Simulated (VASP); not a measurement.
Here is the system:

```
Eu
1.0
   -2.22764     2.22764     2.22764
    2.22764    -2.22764     2.22764
    2.22764     2.22764    -2.22764
Eu
1
Direct
  0.00000   0.00000   0.00000
```

Computed with PBE GGA, VASP's PBE PAW potentials (set 64) (plane waves; VASP 6.6.1). Settings: 480 eV cut-off, 10×10×10 Γ-centred mesh, first-order Methfessel-Paxton smearing of 0.10 eV, potentials Eu_2.

The 4f electrons are frozen in the core of the lanthanide potential, so the 4f levels and their magnetism are missing.

Each row applies one change to this cell, which was relaxed at other settings and keeps the small stress of the first row; at a fixed cut-off the stress holds a Pulay part, so it need not integrate to ΔE exactly. Stress is in GPa, positive when the cell is compressed.

```json
[
 {"change": "none", "ΔE (meV/atom)": "0.0", "σxx": "0.00", "σyy": "0.00", "σzz": "0.00", "largest shear component, with its sign (GPa)": "0.00", "largest force (eV/Å)": "0.000"},
 {"change": "biaxial strain of -3.0 % in the xz plane", "ΔE (meV/atom)": "7.8", "σxx": "0.97", "σyy": "0.67", "σzz": "0.97", "largest shear component, with its sign (GPa)": "0.00", "largest force (eV/Å)": "0.000"},
 {"change": "isotropic strain of +4.0 %", "ΔE (meV/atom)": "___", "σxx": "___", "σyy": "___", "σzz": "___", "largest shear component, with its sign (GPa)": "___", "largest force (eV/Å)": "___"},
 {"change": "biaxial strain of -0.5 % in the yz plane", "ΔE (meV/atom)": "0.2", "σxx": "0.11", "σyy": "0.15", "σzz": "0.15", "largest shear component, with its sign (GPa)": "0.00", "largest force (eV/Å)": "0.000"},
 {"change": "biaxial strain of +3.0 % in the xz plane", "ΔE (meV/atom)": "___", "σxx": "___", "σyy": "___", "σzz": "___", "largest shear component, with its sign (GPa)": "___", "largest force (eV/Å)": "___"},
 {"change": "uniaxial strain of -1.0 % along z", "ΔE (meV/atom)": "0.3", "σxx": "0.11", "σyy": "0.11", "σzz": "0.20", "largest shear component, with its sign (GPa)": "0.00", "largest force (eV/Å)": "0.000"}
]
```

Fill in the missing entries.

- biaxial strain of +3.0 % in the xz plane, ΔE (meV/atom): 6.7
- biaxial strain of +3.0 % in the xz plane, σxx: -0.75
- biaxial strain of +3.0 % in the xz plane, σyy: -0.54
- biaxial strain of +3.0 % in the xz plane, σzz: -0.75
- biaxial strain of +3.0 % in the xz plane, largest shear component, with its sign (GPa): 0.00
- biaxial strain of +3.0 % in the xz plane, largest force (eV/Å): 0.000
- isotropic strain of +4.0 %, ΔE (meV/atom): 23.5
- isotropic strain of +4.0 %, σxx: -1.26
- isotropic strain of +4.0 %, σyy: -1.26
- isotropic strain of +4.0 %, σzz: -1.26
- isotropic strain of +4.0 %, largest shear component, with its sign (GPa): 0.00
- isotropic strain of +4.0 %, largest force (eV/Å): 0.000

Failed runs are left out, and for metals the shear rows, which the mesh's noise covers.

The crystal is elemental Eu, a metal, in the bcc structure.
